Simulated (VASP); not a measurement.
# Ag3HS (Pm-3m) in VASP: single point with PBE

Aim: the single point of Ag3HS with PBE.

Program: VASP 6.6.1. These are calculated values, not measurements. Logs are shortened: lines on timing, memory, paths and dates and some standing lists are left out, and cuts for length are marked.

### 1 The structure

The structure is cubic, space group Pm-3m (No. 221). Conventional cell: a = 5.681 Å, b = 5.681 Å, c = 5.681 Å, α = 90.00°, β = 90.00°, γ = 90.00°. Around H (site symmetry m-3m) lie 12 Ag at 4.02 Å. S (site symmetry m-3m) is surrounded by 6 Ag at 2.84 Å. Ag (site symmetry 4/mmm) has 2 S at 2.84 Å as nearest neighbours.

The cell was built by a generator and needn't be a form met in nature.

### 2 Single point, PBE

Contents of INCAR:

```
PREC = Accurate ; ENCUT = 520
EDIFF = 1E-7 ; ISMEAR = 0
SIGMA = 0.1 ; LREAL = False
LASPH = True ; NELM = 100
ALGO = Normal ; ISIF = 2
LWAVE = False ; LCHARG = True
GGA = PE ; LELF = True
LVHAR = True ; NBANDS = 28
```

Contents of KPOINTS:

```
regular mesh
0
Gamma
  4 4 4
```

Contents of POSCAR:

```
Ag3HS
1.0
    5.6810000000      0.0000000000      0.0000000000
    0.0000000000      5.6810000000      0.0000000000
    0.0000000000      0.0000000000      5.6810000000
H S Ag
1 1 3
Direct
    0.0000000000      0.0000000000      0.0000000000
    0.5000000000      0.5000000000      0.5000000000
    0.5000000000      0.5000000000      0.0000000000
    0.5000000000      0.0000000000      0.5000000000
    0.0000000000      0.5000000000      0.5000000000
```

Potentials or basis: VASP PAW PBE potentials, release 64 (H, S, Ag).

Command:

```sh
> cat potpaw_PBE.64/H/POTCAR potpaw_PBE.64/S/POTCAR potpaw_PBE.64/Ag/POTCAR > POTCAR
> mpirun -np 1 vasp_std > vasp.out
```

OUTCAR:

```text
PREC = Accurate
   ENCUT = 520
   EDIFF = 1E-7
   ISMEAR = 0
   LREAL = False
   LASPH = True
   NELM = 100
   ISIF = 2
   GGA = PE

 ion  position               nearest neighbor table
   1  0.000  0.000  0.000-
   2  0.500  0.500  0.500-   3 2.84   4 2.84   5 2.84   3 2.84   4 2.84   5 2.84
   3  0.500  0.500  0.000-   2 2.84   2 2.84
   4  0.500  0.000  0.500-   2 2.84   2 2.84
   5  0.000  0.500  0.500-   2 2.84   2 2.84

  LATTYP: Found a simple cubic cell.
 ALAT       =     5.6810000000

  Lattice vectors:

 A1 = (   5.6810000000,   0.0000000000,   0.0000000000)
 A2 = (   0.0000000000,   5.6810000000,   0.0000000000)
 A3 = (   0.0000000000,   0.0000000000,   5.6810000000)

Analysis of symmetry for initial positions (statically):
=====================================================================
 Subroutine PRICEL returns:
 Original cell was already a primitive cell.

 Routine SETGRP: Setting up the symmetry group for a
 simple cubic supercell.

 Subroutine GETGRP returns: Found 48 space group operations
 (whereof 48 operations were pure point group operations)
 out of a pool of 48 trial point group operations.

The static configuration has the point symmetry O_h .

Analysis of symmetry for dynamics (positions and initial velocities):
=====================================================================
 Subroutine PRICEL returns:
 Original cell was already a primitive cell.

 Routine SETGRP: Setting up the symmetry group for a
 simple cubic supercell.

 Subroutine GETGRP returns: Found 48 space group operations
 (whereof 48 operations were pure point group operations)
 out of a pool of 48 trial point group operations.

The dynamic configuration has the point symmetry O_h .

 Subroutine INISYM returns: Found 48 space group operations
 (whereof 48 operations are pure point group operations),
 and found     1 'primitive' translations

----------------------------------------------------------------------------------------

                                     Primitive cell

  volume of cell :     183.3472

  direct lattice vectors                    reciprocal lattice vectors
     5.681000000  0.000000000  0.000000000     0.176025348  0.000000000  0.000000000
     0.000000000  5.681000000  0.000000000     0.000000000  0.176025348  0.000000000
     0.000000000  0.000000000  5.681000000     0.000000000  0.000000000  0.176025348

  length of vectors
     5.681000000  5.681000000  5.681000000     0.176025348  0.176025348  0.176025348

  position of ions in fractional coordinates (direct lattice)
     0.000000000  0.000000000  0.000000000
     0.500000000  0.500000000  0.500000000
     0.500000000  0.500000000  0.000000000
     0.500000000  0.000000000  0.500000000
     0.000000000  0.500000000  0.500000000

  ion indices of the primitive-cell ions
   primitive index   ion index
                 1           1
                 2           2
                 3           3
                 4           4
                 5           5

----------------------------------------------------------------------------------------

 KPOINTS: regular mesh

Automatic generation of k-mesh.
 Grid dimensions read from file:
 generate k-points for:    4    4    4

 Generating k-lattice:

  Cartesian coordinates                     Fractional coordinates (reciprocal lattice)
     0.044006337  0.000000000  0.000000000     0.250000000  0.000000000  0.000000000
     0.000000000  0.044006337  0.000000000     0.000000000  0.250000000  0.000000000
     0.000000000  0.000000000  0.044006337     0.000000000  0.000000000  0.250000000

  Length of vectors
     0.044006337  0.044006337  0.044006337

  Shift w.r.t. Gamma in fractional coordinates (k-lattice)
     0.000000000  0.000000000  0.000000000

 Subroutine IBZKPT returns following result:
 ===========================================

 Found     10 irreducible k-points:

 Following reciprocal coordinates:
            Coordinates               Weight
  0.000000  0.000000  0.000000      1.000000
  0.250000  0.000000  0.000000      6.000000
  0.500000  0.000000  0.000000      3.000000
  0.250000  0.250000  0.000000     12.000000
  0.500000  0.250000  0.000000     12.000000
  0.500000  0.500000  0.000000      3.000000
  0.250000  0.250000  0.250000      8.000000
  0.500000  0.250000  0.250000     12.000000
  0.500000  0.500000  0.250000      6.000000
  0.500000  0.500000  0.500000      1.000000
   k-points           NKPTS =     10   k-points in BZ     NKDIM =     10   number of bands    NBANDS=     28
   number of dos      NEDOS =    301   number of ions     NIONS =      5
   total plane-waves  NPLWV =  74088
   dimension x,y,z NGX =    42 NGY =   42 NGZ =   42
   dimension x,y,z NGXF=    84 NGYF=   84 NGZF=   84
   ions per type =               1   1   3
   NGX,Y,Z   is equivalent  to a cutoff of  12.29, 12.29, 12.29 a.u.
   NGXF,Y,Z  is equivalent  to a cutoff of  24.58, 24.58, 24.58 a.u.
 SYSTEM =  unknown system
   PREC   = accura    normal or accurate (medium, high low for compatibility)
   ISTART =      0    job   : 0-new  1-cont  2-samecut
   ICHARG =      2    charge: 1-file 2-atom 10-const
   ISPIN  =      1    spin polarized calculation?
   LNONCOLLINEAR =      F non collinear calculations
   LSORBIT =      F    spin-orbit coupling
   LASPH  =      T    aspherical Exc in radial PAW
   ENCUT  =  520.0 eV  38.22 Ry    6.18 a.u.  10.56 10.56 10.56*2*pi/ulx,y,z
   NELM   =    100;   NELMIN=  2; NELMDL= -5     # of ELM steps
   EDIFF  = 0.1E-06   stopping-criterion for ELM
   LREAL  =      F    real-space projection
   EDIFFG = 0.1E-05   stopping-criterion for IOM
   NSW    =      0    number of steps for IOM
   IBRION =     -1    ionic relax: 0-MD 1-quasi-New 2-CG
   NFREE  =      0    steps in history (QN), initial steepest desc. (CG)
   ISIF   =      2    stress and relaxation
   ISYM   =      2    0-nonsym 1-usesym 2-fastsym
   POTIM  = 0.5000    time-step for ionic-motion
   TEBEG  =    0.0;   TEEND  =   0.0 temperature during run
   PSTRESS=    0.0 pullay stress
   NELECT =      40.0000    total number of electrons
   NUPDOWN=      -1.0000    fix difference up-down
   EMIN   =  10.00;   EMAX   =-10.00  energy-range for DOS
   EFERMI =   0.00;   METHOD = LEGACY
   ISMEAR =     0;   SIGMA  =   0.10  broadening in eV -4-tet -1-fermi 0-gaus
   EFERMI_NEDOS =   21; number of points for ismear=-14 and -15
   IALGO  =     38    algorithm
   IMIX   =      4    mixing-type and parameters
     AMIX     =   0.40;   BMIX     =  1.00
     AMIX_MAG =   1.60;   BMIX_MAG =  1.00
  volume/ion in A,a.u.               =      36.67       247.46
  Fermi-wavevector in a.u.,A,eV,Ry     =   0.985530  1.862382 13.214934  0.971270
  Thomas-Fermi vector in A             =   2.116844
   LORBIT       =      0    0 simple, 1 ext, 2 COOP (PROOUT), +10 PAW based schemes
   GGA     = PE    functional components
   LHFCALC =     F    Hartree Fock is set to
   AEXX    =    0.0000 exact exchange contribution
   IVDW    =     0    specifies the selected vdW correction
   LEPSILON=     F    determine dielectric tensor
   LRPA    =     F    only Hartree local field effects (RPA)
 non-spin polarized calculation
 Gauss-broadening in eV      SIGMA  =   0.10
  energy-cutoff  :      520.00
  volume of cell :      183.35
 maximum number of plane-waves:      4972
   NGX = 21   NGY = 21   NGZ = 21

 number of electron      39.9999971 magnetization

 Free energy of the ion-electron system (eV)
  ---------------------------------------------------
  ext. energy  EPLUGINS =         0.00000000
  ---------------------------------------------------
  free energy    TOTEN  =       -10.71373596 eV

  energy without entropy =      -10.70432999  energy(sigma->0) =      -10.70903298

 E-fermi :  -0.0262     XC(G=0):  -7.0180

 val. band max:       -0.0761998853   @ k =   0.5000   0.0000   0.0000
 cond. band min:       0.0345797543   @ k =   0.5000   0.5000   0.5000
 fundamental gap:      0.1107796396
 Fermi energy:        -0.0261926142

 k-point     1 :       0.0000    0.0000    0.0000
  band No.  band energies     occupation
      1     -12.3324      2.00000
      2      -3.6062      2.00000
      3      -3.6062      2.00000
      4      -3.6062      2.00000
      5      -3.4272      2.00000
      6      -3.4272      2.00000
[... 20 lines left out ...]
     27       6.6539      0.00000
     28       6.6539      0.00000

 k-point     2 :       0.2500    0.0000    0.0000
  band No.  band energies     occupation
      1     -12.3014      2.00000
      2      -4.0413      2.00000
      3      -3.6286      2.00000
      4      -3.6286      2.00000
      5      -3.5971      2.00000
      6      -3.4183      2.00000
[... 20 lines left out ...]
     27       5.7121      0.00000
     28       5.9624      0.00000

 k-point     3 :       0.5000    0.0000    0.0000
  band No.  band energies     occupation
      1     -12.2698      2.00000
      2      -4.4738      2.00000
      3      -3.6618      2.00000
      4      -3.6618      2.00000
      5      -3.5876      2.00000
      6      -3.4106      2.00000
[... 20 lines left out ...]
     27       5.5897      0.00000
     28       5.5897      0.00000

 k-point     4 :       0.2500    0.2500    0.0000
  band No.  band energies     occupation
      1     -12.2702      2.00000
      2      -4.1456      2.00000
      3      -4.1057      2.00000
      4      -3.7355      2.00000
      5      -3.5185      2.00000
      6      -3.4603      2.00000
[... 20 lines left out ...]
     27       5.2778      0.00000
     28       5.5107      0.00000

 k-point     5 :       0.5000    0.2500    0.0000
  band No.  band energies     occupation
      1     -12.2383      2.00000
      2      -4.5321      2.00000
      3      -4.1948      2.00000
      4      -3.8022      2.00000
      5      -3.4642      2.00000
      6      -3.4030      2.00000
[... 20 lines left out ...]
     27       5.2121      0.00000
     28       5.7251      0.00000

 k-point     6 :       0.5000    0.5000    0.0000
  band No.  band energies     occupation
      1     -12.2061      2.00000
      2      -4.5843      2.00000
      3      -4.5843      2.00000
      4      -3.8810      2.00000
      5      -3.3944      2.00000
      6      -3.3944      2.00000
[... 20 lines left out ...]
     27       5.6015      0.00000
     28       5.6015      0.00000

 k-point     7 :       0.2500    0.2500    0.2500
  band No.  band energies     occupation
      1     -12.2388      2.00000
      2      -4.2213      2.00000
      3      -4.2213      2.00000
      4      -4.1604      2.00000
      5      -3.4708      2.00000
      6      -3.4708      2.00000
[... 20 lines left out ...]
     27       6.4265      0.00000
     28       6.4265      0.00000

 k-point     8 :       0.5000    0.2500    0.2500
  band No.  band energies     occupation
      1     -12.2066      2.00000
      2      -4.5870      2.00000
      3      -4.2849      2.00000
      4      -4.2451      2.00000
      5      -3.4537      2.00000
      6      -3.4121      2.00000
[... 20 lines left out ...]
     27       6.2240      0.00000
     28       6.7866      0.00000

 k-point     9 :       0.5000    0.5000    0.2500
  band No.  band energies     occupation
      1     -12.1741      2.00000
      2      -4.6366      2.00000
      3      -4.6366      2.00000
      4      -4.3256      2.00000
      5      -3.4185      2.00000
      6      -3.4122      2.00000
[... 20 lines left out ...]
     27       5.6251      0.00000
     28       6.8547      0.00000

 k-point    10 :       0.5000    0.5000    0.5000
  band No.  band energies     occupation
      1     -12.1413      2.00000
      2      -4.6842      2.00000
      3      -4.6842      2.00000
      4      -4.6842      2.00000
      5      -3.4536      2.00000
      6      -3.4162      2.00000
[... 20 lines left out ...]
     27       4.9236      0.00000
     28       6.8722      0.00000

------------------------ aborting loop because EDIFF is reached ----------------------------------------

  FORCE on cell =-STRESS in cart. coord.  units (eV):
  Direction    XX          YY          ZZ          XY          YZ          ZX
  --------------------------------------------------------------------------------------
  -------------------------------------------------------------------------------------
  Total       -6.7572953     -6.7572953     -6.7572953     -0.0000000      0.0000000      0.0000000
  in kB      -59.0485335    -59.0485335    -59.0485335     -0.0000000      0.0000000      0.0000000
  external PRESSURE =     -59.0485335 kB  Pullay stress =       0.0000000 kB

 VOLUME and BASIS-vectors are now :
 -----------------------------------------------------------------------------
  energy-cutoff  :      520.00
  volume of cell :      183.35
      direct lattice vectors                 reciprocal lattice vectors
     5.681000000  0.000000000  0.000000000     0.176025348  0.000000000  0.000000000
     0.000000000  5.681000000  0.000000000     0.000000000  0.176025348  0.000000000
     0.000000000  0.000000000  5.681000000     0.000000000  0.000000000  0.176025348

 POSITION                                       TOTAL-FORCE (eV/Angst)
 -----------------------------------------------------------------------------------
      0.00000      0.00000      0.00000         0.000000      0.000000      0.000000
      2.84050      2.84050      2.84050         0.000000      0.000000      0.000000
      2.84050      2.84050      0.00000         0.000000      0.000000      0.000000
      2.84050      0.00000      2.84050         0.000000      0.000000      0.000000
      0.00000      2.84050      2.84050         0.000000      0.000000      0.000000
 -----------------------------------------------------------------------------------
    total drift:                                0.000000     -0.000000     -0.000000

  FREE ENERGIE OF THE ION-ELECTRON SYSTEM (eV)
  ---------------------------------------------------
  free  energy   TOTEN  =       -10.7137359642 eV

  energy  without entropy=      -10.7043299858  energy(sigma->0) =      -10.70903298
```

Wall time 28 s (1 thread of AMD EPYC 9R45 (Zen 5), shared host); peak memory 0.24 GiB.

Results:

```yaml
Free_energy: -10.7137 eV
Pressure: -5.9 GPa
Band_gap_on_the_k_mesh: none (metal or under the smearing width)
```
